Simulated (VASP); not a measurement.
All values below come from PBE GGA, VASP's PBE PAW potentials (set 64) (plane waves; VASP).

The input files of a VASP run:

**KPOINTS**
```
kpoints
0
gamma
9 9 9
```

### POSCAR
```
TiN
1
    0.0000000000     2.1026000000     2.1026000000
    2.1026000000     0.0000000000     2.1026000000
    2.1026000000     2.1026000000     0.0000000000
Ti N
1 1
Direct
  0.0000000000   0.0000000000   0.0000000000
  0.5000000000   0.5000000000   0.5000000000
```

**INCAR**
```
# general
SYSTEM   =  TiN
PREC     =  Accurate
ENCUT    =  400
LREAL    =  .False.   # projection in real space or not
LASPH    =  .True.   # aspherical one-centre terms

# electronic loop
EDIFF    =  1E-6   # SCF stop (eV)
NELM     =  100   # most electronic steps
ALGO     =  Normal   # blocked Davidson
LMAXMIX  =  4   # l cut-off of mixed one-centre charges

# smearing
ISMEAR   =  -1   # Fermi-Dirac
SIGMA    =  0.3   # width (eV)

# functional
GGA      =  PE

# ions
ISIF     =  2

# output
LWAVE    =  .False.
LCHARG   =  .False.
```

POTCAR, in this order: Ti_sv N (PBE.64 set). Program: vasp_std.

What VASP printed:

**OUTCAR**
```
 ion  position               nearest neighbor table
   1  0.000  0.000  0.000-   2 2.10   2 2.10   2 2.10   2 2.10   2 2.10   2 2.10
   2  0.500  0.500  0.500-   1 2.10   1 2.10   1 2.10   1 2.10   1 2.10   1 2.10
  LATTYP: Found a face centered cubic cell.
 ALAT       =     4.2052000000
 Subroutine PRICEL returns:
 Original cell was already a primitive cell.
 Subroutine GETGRP returns: Found 48 space group operations
The static configuration has the point symmetry O_h .
The dynamic configuration has the point symmetry O_h .
 Subroutine INISYM returns: Found 48 space group operations
 Subroutine IBZKPT returns following result:
 Found     35 irreducible k-points:

 Following reciprocal coordinates:
            Coordinates               Weight
  0.000000  0.000000  0.000000      1.000000
  0.111111  0.000000  0.000000      8.000000
  0.222222  0.000000  0.000000      8.000000
  0.333333  0.000000  0.000000      8.000000
  0.444444  0.000000  0.000000      8.000000
  0.111111  0.111111  0.000000      6.000000
  0.222222  0.111111  0.000000     24.000000
  0.333333  0.111111  0.000000     24.000000
  0.444444  0.111111  0.000000     24.000000
 -0.444444  0.111111  0.000000     24.000000
 -0.333333  0.111111  0.000000     24.000000
 -0.222222  0.111111  0.000000     24.000000
 -0.111111  0.111111  0.000000     12.000000
  0.222222  0.222222  0.000000      6.000000
  0.333333  0.222222  0.000000     24.000000
  0.444444  0.222222  0.000000     24.000000
 -0.444444  0.222222  0.000000     24.000000
 -0.333333  0.222222  0.000000     24.000000
 -0.222222  0.222222  0.000000     12.000000
  0.333333  0.333333  0.000000      6.000000
  0.444444  0.333333  0.000000     24.000000
 -0.444444  0.333333  0.000000     24.000000
 -0.333333  0.333333  0.000000     12.000000
  0.444444  0.444444  0.000000      6.000000
...
```

OSZICAR:
```
       N       E                     dE             d eps       ncg     rms          rms(c)
DAV:   1     0.122507817455E+03    0.12251E+03   -0.76913E+03   844   0.142E+03
DAV:   2    -0.152230119586E+02   -0.13773E+03   -0.13179E+03   924   0.382E+02
DAV:   3    -0.244196294061E+02   -0.91966E+01   -0.90708E+01  1032   0.102E+02
DAV:   4    -0.248076613912E+02   -0.38803E+00   -0.38656E+00  1156   0.200E+01
DAV:   5    -0.248174665972E+02   -0.98052E-02   -0.98034E-02  1076   0.274E+00    0.190E+01
DAV:   6    -0.200196557289E+02    0.47978E+01   -0.30739E+01   992   0.710E+01    0.686E+00
DAV:   7    -0.197596751001E+02    0.25998E+00   -0.30710E+00   980   0.229E+01    0.514E+00
DAV:   8    -0.198031935499E+02   -0.43518E-01   -0.83095E-01   920   0.133E+01    0.326E+00
DAV:   9    -0.197371630166E+02    0.66031E-01   -0.17592E-01   904   0.659E+00    0.100E+00
DAV:  10    -0.197346716755E+02    0.24913E-02   -0.58032E-02   912   0.362E+00    0.545E-01
DAV:  11    -0.197331730596E+02    0.14986E-02   -0.68322E-03   916   0.117E+00    0.121E-01
DAV:  12    -0.197331128224E+02    0.60237E-04   -0.75745E-04  1164   0.431E-01    0.332E-02
DAV:  13    -0.197331119068E+02    0.91564E-06   -0.97622E-05  1024   0.144E-01    0.137E-02
DAV:  14    -0.197331119282E+02   -0.21411E-07   -0.56875E-06   956   0.321E-02
   1 F= -.19733112E+02 E0= -.19610762E+02  d E =-.244700E+00
```

### OUTCAR
```
------------------------ aborting loop because EDIFF is reached ----------------------------------------
  FORCE on cell =-STRESS in cart. coord.  units (eV):
  Direction    XX          YY          ZZ          XY          YZ          ZX
  --------------------------------------------------------------------------------------
  Total        0.7017255      0.7017255      0.7017255      0.0000000      0.0000000      0.0000000
  in kB       60.4752782     60.4752782     60.4752782      0.0000000      0.0000000      0.0000000
  external PRESSURE =      60.4752782 kB  Pullay stress =       0.0000000 kB
  volume of cell :       18.59
      direct lattice vectors                 reciprocal lattice vectors
     0.000000000  2.102600000  2.102600000    -0.237800818  0.237800818  0.237800818
     2.102600000  0.000000000  2.102600000     0.237800818 -0.237800818  0.237800818
     2.102600000  2.102600000  0.000000000     0.237800818  0.237800818 -0.237800818
 POSITION                                       TOTAL-FORCE (eV/Angst)
 -----------------------------------------------------------------------------------
      0.00000      0.00000      0.00000         0.000000      0.000000      0.000000
      2.10260      2.10260      2.10260        -0.000000     -0.000000     -0.000000
 -----------------------------------------------------------------------------------
    total drift:                                0.000000     -0.000000      0.000000
  FREE ENERGIE OF THE ION-ELECTRON SYSTEM (eV)
  ---------------------------------------------------
  free  energy   TOTEN  =       -19.7331119282 eV

  energy  without entropy=      -19.4884121059  energy(sigma->0) =      -19.61076202
```
(Selected blocks of OUTCAR.)

At this cut-off the stress carries a Pulay error, which pulls relaxed volumes low.

The structure comes from a computed database's TiN entry; how it stands against other phases isn't given here. The cell was not relaxed at this level. The run is one of a series of settings (SIGMA = 0.3 against the base run), some of them coarse on purpose. The electron count is odd and the run is not spin-polarised, which forces a metal. VASP warned that the highest band is occupied, so more bands are needed.
